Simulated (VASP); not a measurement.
A convergence study with VASP on CoSi2 (fluorite): a few settings are varied, all else stays as given below, so the limit is that of these other settings. The cell's lengths are 1 % over those of the tabulated start and one atom is moved, so it is off equilibrium.

```
CoSi2
1.0
    0.00000     2.70680     2.70680
    2.70680     0.00000     2.70680
    2.70680     2.70680     0.00000
Co Si
1 2
Cartesian
  0.00000   0.00000   0.00000
  1.35340   1.35340   1.35340
  4.12080   4.06020   4.06020
```

The numbers are results of LDA (Ceperley-Alder, Perdew-Zunger), VASP's LDA PAW potentials (set 64) (plane waves; VASP), not measurements. The last row used: ADDGRID = .TRUE., 500 eV cut-off, 11×11×11 Γ-centred mesh, first-order Methfessel-Paxton smearing of 0.10 eV, potentials Co Si.

```json
[
 {"setting": "ADDGRID = unset, ENCUT = 200, PREC = Low", "E (eV/atom)": "-7.1191", "pressure (GPa)": "___", "largest force (eV/Å)": "___", "plane waves": "268"},
 {"setting": "ADDGRID = unset, ENCUT = 200, PREC = Normal", "E (eV/atom)": "-7.1191", "pressure (GPa)": "-42.22", "largest force (eV/Å)": "0.419", "plane waves": "268"},
 {"setting": "ADDGRID = .TRUE., ENCUT = 200, PREC = Normal", "E (eV/atom)": "-7.1191", "pressure (GPa)": "-42.23", "largest force (eV/Å)": "0.419", "plane waves": "268"},
 {"setting": "ADDGRID = unset, ENCUT = 200, PREC = Accurate", "E (eV/atom)": "-7.1183", "pressure (GPa)": "-42.33", "largest force (eV/Å)": "0.418", "plane waves": "268"},
 {"setting": "ADDGRID = .TRUE., ENCUT = 200, PREC = Accurate", "E (eV/atom)": "-7.1183", "pressure (GPa)": "-42.33", "largest force (eV/Å)": "0.418", "plane waves": "268"},
 {"setting": "ADDGRID = unset, ENCUT = 300, PREC = Low", "E (eV/atom)": "-7.2589", "pressure (GPa)": "-13.26", "largest force (eV/Å)": "___", "plane waves": "487"},
 {"setting": "ADDGRID = unset, ENCUT = 300, PREC = Normal", "E (eV/atom)": "-7.2589", "pressure (GPa)": "-13.29", "largest force (eV/Å)": "0.432", "plane waves": "487"},
 {"setting": "ADDGRID = .TRUE., ENCUT = 300, PREC = Normal", "E (eV/atom)": "-7.2589", "pressure (GPa)": "-13.30", "largest force (eV/Å)": "0.432", "plane waves": "487"},
 {"setting": "ADDGRID = unset, ENCUT = 300, PREC = Accurate", "E (eV/atom)": "-7.2592", "pressure (GPa)": "-13.29", "largest force (eV/Å)": "0.432", "plane waves": "487"},
 {"setting": "ADDGRID = .TRUE., ENCUT = 300, PREC = Accurate", "E (eV/atom)": "-7.2592", "pressure (GPa)": "-13.29", "largest force (eV/Å)": "0.432", "plane waves": "487"},
 {"setting": "ADDGRID = unset, ENCUT = 400, PREC = Low", "E (eV/atom)": "-7.2625", "pressure (GPa)": "-13.22", "largest force (eV/Å)": "0.433", "plane waves": "736"},
 {"setting": "ADDGRID = unset, ENCUT = 400, PREC = Normal", "E (eV/atom)": "-7.2625", "pressure (GPa)": "-13.25", "largest force (eV/Å)": "0.435", "plane waves": "736"},
 {"setting": "ADDGRID = .TRUE., ENCUT = 400, PREC = Normal", "E (eV/atom)": "-7.2625", "pressure (GPa)": "-13.26", "largest force (eV/Å)": "0.435", "plane waves": "736"},
 {"setting": "ADDGRID = unset, ENCUT = 400, PREC = Accurate", "E (eV/atom)": "-7.2625", "pressure (GPa)": "-13.26", "largest force (eV/Å)": "0.435", "plane waves": "736"},
 {"setting": "ADDGRID = .TRUE., ENCUT = 400, PREC = Accurate", "E (eV/atom)": "-7.2625", "pressure (GPa)": "-13.26", "largest force (eV/Å)": "0.435", "plane waves": "736"},
 {"setting": "ADDGRID = unset, ENCUT = 500, PREC = Low", "E (eV/atom)": "-7.2624", "pressure (GPa)": "-13.13", "largest force (eV/Å)": "0.435", "plane waves": "1026"},
 {"setting": "ADDGRID = unset, ENCUT = 500, PREC = Normal", "E (eV/atom)": "-7.2623", "pressure (GPa)": "-13.11", "largest force (eV/Å)": "0.435", "plane waves": "1026"},
 {"setting": "ADDGRID = .TRUE., ENCUT = 500, PREC = Normal", "E (eV/atom)": "-7.2623", "pressure (GPa)": "-13.11", "largest force (eV/Å)": "0.435", "plane waves": "1026"},
 {"setting": "ADDGRID = unset, ENCUT = 500, PREC = Accurate", "E (eV/atom)": "-7.2623", "pressure (GPa)": "-13.11", "largest force (eV/Å)": "0.435", "plane waves": "1026"},
 {"setting": "ADDGRID = .TRUE., ENCUT = 500, PREC = Accurate", "E (eV/atom)": "-7.2623", "pressure (GPa)": "-13.11", "largest force (eV/Å)": "0.435", "plane waves": "1026"}
]
```

Q: Some entries are withheld; supply them.

A: 
- ADDGRID = unset, ENCUT = 300, PREC = Low, largest force (eV/Å): 0.431
- ADDGRID = unset, ENCUT = 200, PREC = Low, pressure (GPa): -42.19
- ADDGRID = unset, ENCUT = 200, PREC = Low, largest force (eV/Å): 0.417

Left out are rungs that failed or repeat a setting and relaxations that didn't move; long series are thinned to 24 rows.

The compound is CoSi2 in the fluorite structure. The cell was not relaxed at this level, it is distorted from the ideal structure. The run is not spin-polarised, so no magnetic state was tried. The electron count is odd and the run is not spin-polarised, which forces a metal.
